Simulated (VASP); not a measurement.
# H15NO6 in VASP: further runs, part 3 of 3

VASP 6.6.1.

## 6. Molecular dynamics, PBE

File INCAR:

```
SYSTEM = H15NO6
  PREC = Accurate
  ENCUT = 520
  EDIFF = 1E-5
  ISMEAR = -1
  SIGMA = 0.05
  LREAL = Auto
  LASPH = .True.
  NELM = 100
  ALGO = Fast
  ISIF = 2
  LWAVE = .False.
  LCHARG = .False.
  GGA = PE
  NBANDS = 45
  IBRION = 0
  NSW = 40
  POTIM = 0.5
  TEBEG = 1500.0
  TEEND = 1500.0
  ISYM = 0
  NELMIN = 4
  RANDOM_SEED = 675192 0 0
  MDALGO = 2
  SMASS = 0
```

File KPOINTS:

```
Automatic mesh
0
Gamma
  1 1 1
  0 0 0
```

File POSCAR:

```
H15NO6
1.0
    6.0276500000      0.0000000000      0.0000000000
    0.0000000000      6.0276500000      0.0000000000
    0.0000000000      0.0000000000      6.0276500000
O H N
6 15 1
Direct
    0.8109602200      0.7915271800      0.9732314200
    0.4898351300      0.4538495500      0.6109877700
    0.6547347500      0.9664962000      0.5012490100
    0.3474508400      0.8385829400      0.9486658200
    0.6241069900      0.4023293300      0.1656869800
    0.1151411400     -0.1427680100      0.3680667800
    0.8592362600      0.9412552700      0.9805101400
    0.8327294800      0.7572620100      0.8147535000
    0.3227653200      0.4328524300      0.6075488100
    0.4925010600      0.4185965000      0.4563649800
    0.5111563900      0.9805775600      0.5650633300
    0.7085020600      1.1004589000      0.5497148300
    0.3499447900      0.6860971800      0.8809702000
    0.4912738400      0.8698638700      0.9079610300
    0.4753750200      0.4539686900      0.1479666200
    0.7088436600      0.5282446000      0.1601926400
    0.0493922700     -0.0823168300      0.2412529000
    0.2325934800     -0.2558223200      0.2867791100
   -0.0333371400      0.3368425600      1.0695617200
    0.0688527600      0.2236319900      0.8111583900
    0.2418212100      0.1840178900      1.0129312500
    0.1137068200      0.3108960800      0.9656741900
```

Potentials or basis: VASP PAW PBE potentials, release 64 (O, H, N).

Started as:

```bash
cat potpaw_PBE.64/O/POTCAR potpaw_PBE.64/H/POTCAR potpaw_PBE.64/N/POTCAR > POTCAR
mpirun -np 1 vasp_gam > vasp.out
```

OUTCAR:

```text
SYSTEM = H15NO6
   PREC = Accurate
   ENCUT = 520
   EDIFF = 1E-5
   ISMEAR = -1
   LREAL = Auto
   LASPH = .True.
   NELM = 100
   ISIF = 2
   GGA = PE
   IBRION = 0
   NSW = 40
   POTIM = 0.5
   TEBEG = 1500.0
   ISYM = 0
   NELMIN = 4

 ion  position               nearest neighbor table
   1  0.811  0.792  0.973-   7 0.95   8 0.99
   2  0.490  0.454  0.611-  10 0.96   9 1.02
   3  0.655  0.966  0.501-  12 0.92  11 0.95
   4  0.347  0.839  0.949-  14 0.92  13 1.01
   5  0.624  0.402  0.166-  16 0.92  15 0.95
   6  0.115  0.857  0.368-  17 0.93  18 1.10
   7  0.859  0.941  0.981-   1 0.95
   8  0.833  0.757  0.815-   1 0.99
   9  0.323  0.433  0.608-   2 1.02
  10  0.493  0.419  0.456-   2 0.96
  11  0.511  0.981  0.565-   3 0.95
  12  0.709  0.100  0.550-   3 0.92
  13  0.350  0.686  0.881-   4 1.01
  14  0.491  0.870  0.908-   4 0.92
  15  0.475  0.454  0.148-   5 0.95
  16  0.709  0.528  0.160-   5 0.92
  17  0.049  0.918  0.241-   6 0.93
  18  0.233  0.744  0.287-   6 1.10
  19  0.967  0.337  0.070-  22 1.10
  20  0.069  0.224  0.811-  22 1.10
  21  0.242  0.184  0.013-  22 1.12
  22  0.114  0.311  0.966-  19 1.10  20 1.10  21 1.12

IMPORTANT INFORMATION: All symmetrisations will be switched off!
[... 358 lines left out ...]

[... ionic steps 4 to 37 ...]

--------------------------------------- Ionic step       38  -------------------------------------------

 number of electron      55.9999995 magnetization

------------------------ aborting loop because EDIFF is reached ----------------------------------------
[... 127 lines left out ...]
--------------------------------------- Ionic step       40  -------------------------------------------

 number of electron      55.9999998 magnetization

 Free energy of the ion-electron system (eV)
  ---------------------------------------------------
  ext. energy  EPLUGINS =         0.00000000
  ---------------------------------------------------
  free energy    TOTEN  =      -103.09823128 eV

  energy without entropy =     -103.09823128  energy(sigma->0) =     -103.09823128

 E-fermi :  -1.6731     XC(G=0):  -6.8226

 val. band max:       -2.9751274749   @ k =   0.0000   0.0000   0.0000
 cond. band min:       0.5443686640   @ k =   0.0000   0.0000   0.0000
 fundamental gap:      3.5194961390
 Fermi energy:        -1.6731442324

 k-point     1 :       0.0000    0.0000    0.0000
  band No.  band energies     occupation
      1     -23.4791      2.00000
      2     -23.2688      2.00000
      3     -22.9925      2.00000
      4     -22.3245      2.00000
      5     -21.9056      2.00000
      6     -20.8525      2.00000
[... 32 lines left out ...]
     39       6.7939      0.00000
     40       6.8304      0.00000
 [bands above 40 left out]

------------------------ aborting loop because EDIFF is reached ----------------------------------------

  FORCE on cell =-STRESS in cart. coord.  units (eV):
  Direction    XX          YY          ZZ          XY          YZ          ZX
  --------------------------------------------------------------------------------------
  -------------------------------------------------------------------------------------
  Total        7.6219991      2.1083525      7.8343143      0.2781521      1.8975071     -0.9135348
  in kB       55.7616218     15.4244513     57.3148939      2.0349273     13.8819320     -6.6833098
  external PRESSURE =      42.8336557 kB  Pullay stress =       0.0000000 kB
[... 43 lines left out ...]
  ENERGY OF THE ELECTRON-ION-THERMOSTAT SYSTEM (eV)
  ---------------------------------------------------
% ion-electron   TOTEN  =      -103.098231  see above
  kinetic energy EKIN   =         4.027393
  kin. lattice  EKIN_LAT=         0.000000  (temperature 1483.67 K)
  nose potential ES     =        -0.920682
  nose kinetic   EPS    =         0.000254
  ---------------------------------------------------
  total energy   ETOTAL =       -99.991267 eV
```

OSZICAR:

```text
N       E                     dE             d eps       ncg     rms          rms(c)
DAV:   1     0.418850167206E+03    0.41885E+03   -0.31391E+04    90   0.115E+03
DAV:   2    -0.757439917356E+02   -0.49459E+03   -0.47976E+03   111   0.286E+02
[... 282 lines left out ...]
DAV:   1    -0.103095221050E+03   -0.26190E+00   -0.26207E-02   116   0.386E+00    0.136E-01
RMM:   2    -0.103098086588E+03   -0.28655E-02   -0.29933E-02    90   0.101E+00    0.811E-02
RMM:   3    -0.103098216168E+03   -0.12958E-03   -0.14717E-03    90   0.229E-01    0.642E-02
RMM:   4    -0.103098225467E+03   -0.92991E-05   -0.21235E-04    90   0.854E-02    0.287E-02
RMM:   5    -0.103098231284E+03   -0.58166E-05   -0.39476E-05    77   0.358E-02
     40 T=  1484. E= -.99991267E+02 F= -.10309823E+03 E0= -.10309823E+03  EK= 0.40274E+01 SP= -.92E+00 SK= 0.25E-03
```

Wall time 11 min (1 thread of AMD EPYC, shared host); peak memory 0.3 GiB.

Step by step:
```tsv
step	potential energy change (eV)	largest force (eV/Å)	pressure (GPa)	volume (Å³)	temperature (K)
1	0.0000	4.8981	1.50	219.00	1545
2	-0.3130	3.7157	0.35	219.00	1612
3	-0.2860	4.4859	-0.45	219.00	1601
4	-0.0336	5.6124	-0.88	219.00	1506
5	0.2580	6.4479	-1.15	219.00	1394
6	0.4685	6.8983	-1.39	219.00	1312
7	0.5856	6.7217	-1.60	219.00	1268
8	0.6279	6.8208	-1.78	219.00	1256
9	0.5775	7.7626	-1.91	219.00	1284
10	0.4143	7.1525	-1.97	219.00	1357
11	0.1877	5.0585	-1.87	219.00	1455
12	0.0062	4.1602	-1.46	219.00	1538
13	-0.0315	4.6350	-0.62	219.00	1570
14	0.1248	5.3534	0.66	219.00	1528
15	0.4663	6.7568	2.20	219.00	1419
16	0.8884	8.6365	3.69	219.00	1284
17	1.1594	10.9236	4.65	219.00	1207
18	1.0576	10.2823	4.71	219.00	1266
19	0.6466	7.3525	3.92	219.00	1439
20	0.2543	5.3449	2.77	219.00	1613
21	0.1360	4.7345	1.70	219.00	1692
22	0.2726	7.0118	0.82	219.00	1676
23	0.4678	7.7506	0.03	219.00	1631
24	0.5983	6.5053	-0.79	219.00	1601
25	0.7158	5.5188	-1.51	219.00	1571
26	0.8917	6.1176	-2.01	219.00	1521
27	1.0709	6.9260	-2.30	219.00	1470
28	1.1252	6.4780	-2.51	219.00	1464
29	1.0024	5.1669	-2.68	219.00	1520
30	0.7723	5.1674	-2.68	219.00	1614
31	0.5554	5.0570	-2.36	219.00	1701
32	0.4501	5.2085	-1.60	219.00	1743
33	0.5005	5.5582	-0.41	219.00	1721
34	0.6839	7.3366	1.08	219.00	1645
35	0.9380	7.8038	2.67	219.00	1539
36	1.2123	6.9748	4.11	219.00	1425
37	1.4316	7.5491	5.15	219.00	1336
38	1.4509	8.9078	5.51	219.00	1322
39	1.2290	7.7734	5.15	219.00	1394
40	0.9641	5.2615	4.28	219.00	1484
```
